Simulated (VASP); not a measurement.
OSZICAR of a VASP run on C$_{62}$Ge:

**OSZICAR**
```
       N       E                     dE             d eps       ncg     rms          rms(c)
DAV:   1    -0.634598357751E+03   -0.63460E+03   -0.85397E+00   640   0.806E+00    0.411E+00
DAV:   2    -0.634627083539E+03   -0.28726E-01   -0.15094E-01   696   0.904E-01    0.250E+00
DAV:   3    -0.634610395875E+03    0.16688E-01   -0.18533E-02   728   0.344E-01    0.136E+00
DAV:   4    -0.634605488835E+03    0.49070E-02   -0.52271E-03   728   0.187E-01    0.727E-01
DAV:   5    -0.634604101775E+03    0.13871E-02   -0.11514E-03   736   0.892E-02    0.393E-01
DAV:   6    -0.634603690209E+03    0.41157E-03   -0.27370E-04   720   0.447E-02    0.213E-01
DAV:   7    -0.634603569371E+03    0.12084E-03   -0.72701E-05   704   0.238E-02    0.116E-01
DAV:   8    -0.634603533941E+03    0.35430E-04   -0.17180E-05   432   0.123E-02    0.647E-02
DAV:   9    -0.634603524014E+03    0.99267E-05   -0.68903E-06   432   0.855E-03
   1 F= -.63460352E+03 E0= -.63460352E+03  d E =-.150730E-11  mag=     3.0000
```

Which electronic solver shows in the log?

It is blocked Davidson (ALGO = Normal, or the opening steps of other solvers). The INCAR had ALGO = Normal.

How was spin treated?

Collinear spin (ISPIN = 2): the summary line carries one mag value, 3.00 μB in the cell.

Can the final energy be trusted as converged?

The run converged. It stopped with EDIFF = 1E-5, NELM = 50 (HSE06 screened hybrid, plane waves, VASP's PBE PAW potentials (set 64)).  The cell is charged, with a uniform compensating background. The supercell is sampled at Γ alone, which is coarse: total energies, pressure and levels can be off, energies of defects by several tenths of an eV.

The cell is a supercell with a defect, built from C (diamond): Ge_C-vac_C, charge -1. The cell's shape comes from a PBE relaxation. The total moment is imposed (NUPDOWN), so this need not be the lowest spin state.
